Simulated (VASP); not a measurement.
# ThSi (Pm-3m) in VASP: notebook, part 2 of 2

VASP 6.6.1.

### 4 Single point, PBE

INCAR reads:

```
SYSTEM = ThSi
ALGO     = Normal         ! electronic algorithm
EDIFF    = 1E-6           ! SCF threshold, eV
ENCUT    = 520            ! plane-wave cutoff, eV
GGA      = PE             ! functional
ISIF     = 2              ! what is computed and relaxed
ISMEAR   = 0              ! smearing method
LASPH    = .True.         ! aspherical terms in the spheres
LCHARG   = .False.        ! write CHGCAR
LREAL    = .False.        ! projectors in reciprocal space
LWAVE    = .False.        ! write WAVECAR
NBANDS   = 15             ! bands
NELM     = 100            ! most SCF steps
PREC     = Accurate       ! precision mode
SIGMA    = 0.05           ! smearing width, eV
```

KPOINTS reads:

```
k-points
0
Gamma
  10 10 10
  0 0 0
```

POSCAR reads:

```
ThSi
1.0
    3.6306730340      0.0000000000      0.0000000000
    0.0000000000      3.6306730340      0.0000000000
    0.0000000000      0.0000000000      3.6306730340
Th Si
1 1
Direct
    0.0000000000      0.0000000000      0.0000000000
    0.5000000000      0.5000000000      0.5000000000
```

Potentials or basis: VASP PAW PBE potentials, release 64 (Th, Si).

On the command line:

```bash
$ cat potpaw_PBE.64/Th/POTCAR potpaw_PBE.64/Si/POTCAR > POTCAR
$ mpirun -np 1 vasp_std > vasp.out
```

OUTCAR:

```text
SYSTEM = ThSi
   EDIFF = 1E-6
   ENCUT = 520
   GGA = PE
   ISIF = 2
   ISMEAR = 0
   LASPH = .True.
   LREAL = .False.
   NELM = 100
   PREC = Accurate

 ion  position               nearest neighbor table
   1  0.000  0.000  0.000-   2 3.14   2 3.14   2 3.14   2 3.14   2 3.14   2 3.14   2 3.14   2 3.14

   2  0.500  0.500  0.500-   1 3.14   1 3.14   1 3.14   1 3.14   1 3.14   1 3.14   1 3.14   1 3.14

  LATTYP: Found a simple cubic cell.
 ALAT       =     3.6306730340

  Lattice vectors:

 A1 = (   3.6306730340,   0.0000000000,   0.0000000000)
 A2 = (   0.0000000000,   3.6306730340,   0.0000000000)
 A3 = (   0.0000000000,   0.0000000000,   3.6306730340)

Analysis of symmetry for initial positions (statically):
=====================================================================
 Subroutine PRICEL returns:
 Original cell was already a primitive cell.

 Routine SETGRP: Setting up the symmetry group for a
 simple cubic supercell.

 Subroutine GETGRP returns: Found 48 space group operations
 (whereof 48 operations were pure point group operations)
 out of a pool of 48 trial point group operations.

The static configuration has the point symmetry O_h .

Analysis of symmetry for dynamics (positions and initial velocities):
=====================================================================
 Subroutine PRICEL returns:
 Original cell was already a primitive cell.

 Routine SETGRP: Setting up the symmetry group for a
 simple cubic supercell.

 Subroutine GETGRP returns: Found 48 space group operations
 (whereof 48 operations were pure point group operations)
 out of a pool of 48 trial point group operations.

The dynamic configuration has the point symmetry O_h .

 Subroutine INISYM returns: Found 48 space group operations
 (whereof 48 operations are pure point group operations),
 and found     1 'primitive' translations

----------------------------------------------------------------------------------------

                                     Primitive cell

  volume of cell :      47.8588

  direct lattice vectors                    reciprocal lattice vectors
     3.630673034  0.000000000  0.000000000     0.275431026  0.000000000  0.000000000
     0.000000000  3.630673034  0.000000000     0.000000000  0.275431026  0.000000000
     0.000000000  0.000000000  3.630673034     0.000000000  0.000000000  0.275431026

  length of vectors
     3.630673034  3.630673034  3.630673034     0.275431026  0.275431026  0.275431026

  position of ions in fractional coordinates (direct lattice)
     0.000000000  0.000000000  0.000000000
     0.500000000  0.500000000  0.500000000

  ion indices of the primitive-cell ions
   primitive index   ion index
                 1           1
                 2           2

----------------------------------------------------------------------------------------

 KPOINTS: k-points

Automatic generation of k-mesh.
 Grid dimensions read from file:
 generate k-points for:   10   10   10

 Generating k-lattice:
[... 24 lines left out ...]
  0.500000  0.000000  0.000000      3.000000
[... 16 lines left out ...]
  0.200000  0.100000  0.100000     24.000000
  0.300000  0.100000  0.100000     24.000000
 [... further k-points ...]
   k-points           NKPTS =     56   k-points in BZ     NKDIM =     56   number of bands    NBANDS=     15
   number of dos      NEDOS =    301   number of ions     NIONS =      2
   total plane-waves  NPLWV =  21952
   dimension x,y,z NGX =    28 NGY =   28 NGZ =   28
   dimension x,y,z NGXF=    56 NGYF=   56 NGZF=   56
   ions per type =               1   1
   NGX,Y,Z   is equivalent  to a cutoff of  12.82, 12.82, 12.82 a.u.
   NGXF,Y,Z  is equivalent  to a cutoff of  25.64, 25.64, 25.64 a.u.
 SYSTEM =  ThSi
   PREC   = accura    normal or accurate (medium, high low for compatibility)
   ISTART =      0    job   : 0-new  1-cont  2-samecut
   ICHARG =      2    charge: 1-file 2-atom 10-const
   ISPIN  =      1    spin polarized calculation?
   LNONCOLLINEAR =      F non collinear calculations
   LSORBIT =      F    spin-orbit coupling
   LASPH  =      T    aspherical Exc in radial PAW
   ENCUT  =  520.0 eV  38.22 Ry    6.18 a.u.   6.75  6.75  6.75*2*pi/ulx,y,z
   NELM   =    100;   NELMIN=  2; NELMDL= -5     # of ELM steps
   EDIFF  = 0.1E-05   stopping-criterion for ELM
   LREAL  =      F    real-space projection
   EDIFFG = 0.1E-04   stopping-criterion for IOM
   NSW    =      0    number of steps for IOM
   IBRION =     -1    ionic relax: 0-MD 1-quasi-New 2-CG
   NFREE  =      0    steps in history (QN), initial steepest desc. (CG)
   ISIF   =      2    stress and relaxation
   ISYM   =      2    0-nonsym 1-usesym 2-fastsym
   POTIM  = 0.5000    time-step for ionic-motion
   TEBEG  =    0.0;   TEEND  =   0.0 temperature during run
   PSTRESS=    0.0 pullay stress
   NELECT =      16.0000    total number of electrons
   NUPDOWN=      -1.0000    fix difference up-down
   EMIN   =  10.00;   EMAX   =-10.00  energy-range for DOS
   EFERMI =   0.00;   METHOD = LEGACY
   ISMEAR =     0;   SIGMA  =   0.05  broadening in eV -4-tet -1-fermi 0-gaus
   EFERMI_NEDOS =   21; number of points for ismear=-14 and -15
   IALGO  =     38    algorithm
   IMIX   =      4    mixing-type and parameters
     AMIX     =   0.40;   BMIX     =  1.00
     AMIX_MAG =   1.60;   BMIX_MAG =  1.00
  volume/ion in A,a.u.               =      23.93       161.48
  Fermi-wavevector in a.u.,A,eV,Ry     =   1.136216  2.147137 17.564951  1.290988
  Thomas-Fermi vector in A             =   2.272921
   LORBIT       =      0    0 simple, 1 ext, 2 COOP (PROOUT), +10 PAW based schemes
   GGA     = PE    functional components
   LHFCALC =     F    Hartree Fock is set to
   AEXX    =    0.0000 exact exchange contribution
   IVDW    =     0    specifies the selected vdW correction
   LEPSILON=     F    determine dielectric tensor
   LRPA    =     F    only Hartree local field effects (RPA)
 non-spin polarized calculation
 Gauss-broadening in eV      SIGMA  =   0.05
  energy-cutoff  :      520.00
  volume of cell :       47.86
 maximum number of plane-waves:      1328
 NGX is ok and might be reduce to    28
   NGX = 13   NGY = 13   NGZ = 13

 number of electron      15.9999997 magnetization

 Free energy of the ion-electron system (eV)
  ---------------------------------------------------
  ext. energy  EPLUGINS =         0.00000000
  ---------------------------------------------------
  free energy    TOTEN  =       -13.64672629 eV

  energy without entropy =      -13.64388598  energy(sigma->0) =      -13.64530613

 E-fermi :   7.9357     XC(G=0): -10.8692

 val. band max:        7.9212519217   @ k =   0.4000   0.2000   0.1000
 cond. band min:       7.9469531673   @ k =   0.5000   0.5000   0.1000
 fundamental gap:      0.0257012456
 Fermi energy:         7.9357356877

 k-point     1 :       0.0000    0.0000    0.0000
  band No.  band energies     occupation
      1     -31.5577      2.00000
      2      -9.0495      2.00000
      3      -9.0495      2.00000
      4      -9.0495      2.00000
      5      -1.1698      2.00000
      6       6.2357      2.00000
      7       6.2357      2.00000
      8       8.5823      0.00000
      9       8.5823      0.00000
     10       8.5823      0.00000
     11      10.0870      0.00000
     12      10.0870      0.00000
     13      10.0870      0.00000
     14      10.7784      0.00000
[... 401 lines left out ...]
      2      -9.9140      2.00000
      3      -9.0928      2.00000
      4      -9.0643      2.00000
      5       0.4941      2.00000
      6       5.0308      2.00000
      7       6.6498      2.00000
      8       7.7833      1.99998
      9       7.7984      1.99990
     10       9.1261      0.00000
     11       9.7850      0.00000
     12       9.8003      0.00000
     13      10.1643      0.00000
     14      10.4142      0.00000
     15      11.1391      0.00000

 [... further k-points ...]

------------------------ aborting loop because EDIFF is reached ----------------------------------------

  FORCE on cell =-STRESS in cart. coord.  units (eV):
  Direction    XX          YY          ZZ          XY          YZ          ZX
  --------------------------------------------------------------------------------------
  -------------------------------------------------------------------------------------
  Total        0.0416678      0.0416678      0.0416678     -0.0000000     -0.0000000     -0.0000000
  in kB        1.3949207      1.3949207      1.3949207     -0.0000000     -0.0000000     -0.0000000
  external PRESSURE =       1.3949207 kB  Pullay stress =       0.0000000 kB

 VOLUME and BASIS-vectors are now :
 -----------------------------------------------------------------------------
  energy-cutoff  :      520.00
  volume of cell :       47.86
      direct lattice vectors                 reciprocal lattice vectors
     3.630673034  0.000000000  0.000000000     0.275431026  0.000000000  0.000000000
     0.000000000  3.630673034  0.000000000     0.000000000  0.275431026  0.000000000
     0.000000000  0.000000000  3.630673034     0.000000000  0.000000000  0.275431026

 POSITION                                       TOTAL-FORCE (eV/Angst)
 -----------------------------------------------------------------------------------
      0.00000      0.00000      0.00000         0.000000      0.000000      0.000000
      1.81534      1.81534      1.81534         0.000000      0.000000      0.000000
 -----------------------------------------------------------------------------------
    total drift:                               -0.000000      0.000000     -0.000000

  FREE ENERGIE OF THE ION-ELECTRON SYSTEM (eV)
  ---------------------------------------------------
  free  energy   TOTEN  =       -13.6467262874 eV

  energy  without entropy=      -13.6438859797  energy(sigma->0) =      -13.64530613
```

It took 30 s on 1 thread of Intel Xeon Platinum 8259CL at 2.50GHz (Skylake/Cascade Lake), shared host; peak memory 0.2 GiB.

What came out:

- Free energy: -13.6467 eV
- Pressure: 0.1 GPa
- Band gap on the k mesh: none (metal or under the smearing width)

Caveat: spin-orbit coupling is left out, which moves the levels of the heavy elements.

### 5 Single point, PBE

INCAR reads:

```
ALGO = Fast
EDIFF = 1E-7
ENCUT = 520
GGA = PE
ISIF = 2
ISMEAR = 0
LASPH = T
LCHARG = F
LREAL = F
LWAVE = F
NBANDS = 24
NELM = 100
PREC = Accurate
SIGMA = 0.05
```

KPOINTS reads:

```
k-points
0
Gamma
  7 7 4
```

POSCAR reads:

```
ThSi
1.0
    3.6306730340      0.0000000000      0.0000000000
    0.0000000000      3.6306730340      0.0000000000
    0.0000000000      0.0000000000      7.2613460680
Th Si
2 2
Direct
    0.0000000000      0.0000000000      0.0000000000
    0.0000000000      0.0000000000      0.5000000000
    0.5000000000      0.5000000000      0.2500000000
    0.5000000000      0.5000000000      0.7500000000
```

On the command line:

```bash
$ cat potpaw_PBE.64/Th/POTCAR potpaw_PBE.64/Si/POTCAR > POTCAR
$ mpirun -np 1 vasp_std > vasp.out
```

Wall time 2.9 min (1 thread of Intel Xeon Platinum 8259CL at 2.50GHz (Skylake/Cascade Lake), shared host); peak memory 0.25 GiB.

It converged, with:

| Property | Result |
| --- | --- |
| Free energy | -27.2722 eV |
| Pressure | 0.1 GPa |
| Band gap on the k mesh | none (metal or under the smearing width) |

Levels at points of the mesh, in eV from the Fermi level:
| k point | band 14 | band 15 | band 16 | band 17 | band 18 | band 19 |
| --- | --- | --- | --- | --- | --- | --- |
| (0.00, 0.00, 0.00) | -0.56 | -0.56 | -0.51 | 0.65 | 0.65 | 0.65 |
| (0.00, 0.00, 0.50) | -1.25 | 0.06 | 0.06 | 0.06 | 0.06 | 0.66 |

Caveat: spin-orbit coupling is left out, which moves the levels of the heavy elements; the run breaks the cell's symmetry a little.

### 6 The runs side by side

| cell | k mesh | gap on the mesh (eV) | pressure (GPa) |
| --- | --- | --- | --- |
| Pm-3m, 23.98 Å³/atom | 10 × 10 × 10 | none | 0.0 |
| Pm-3m, 28.85 Å³/atom | 6 × 6 × 6 | none | -11.4 |
| Pm-3m, 23.93 Å³/atom | 10 × 10 × 10 | none | 0.1 |
| Pm-3m, 23.93 Å³/atom | 7 × 7 × 4 | none | 0.1 |

Alike in all rows: task single point; level PBE; potentials or basis VASP PAW PBE potentials, release 64 (Th, Si); no spin polarisation; cutoff (eV) 520; smearing gaussian 0.05 eV.

Every run on the cell as given and a fine mesh finds a metal.

Caveats: spin-orbit coupling is left out, which moves the levels of the heavy elements; the run breaks the cell's symmetry a little (some runs).

Total energies depend on the potentials used, so only differences within one code and one set of settings carry meaning.
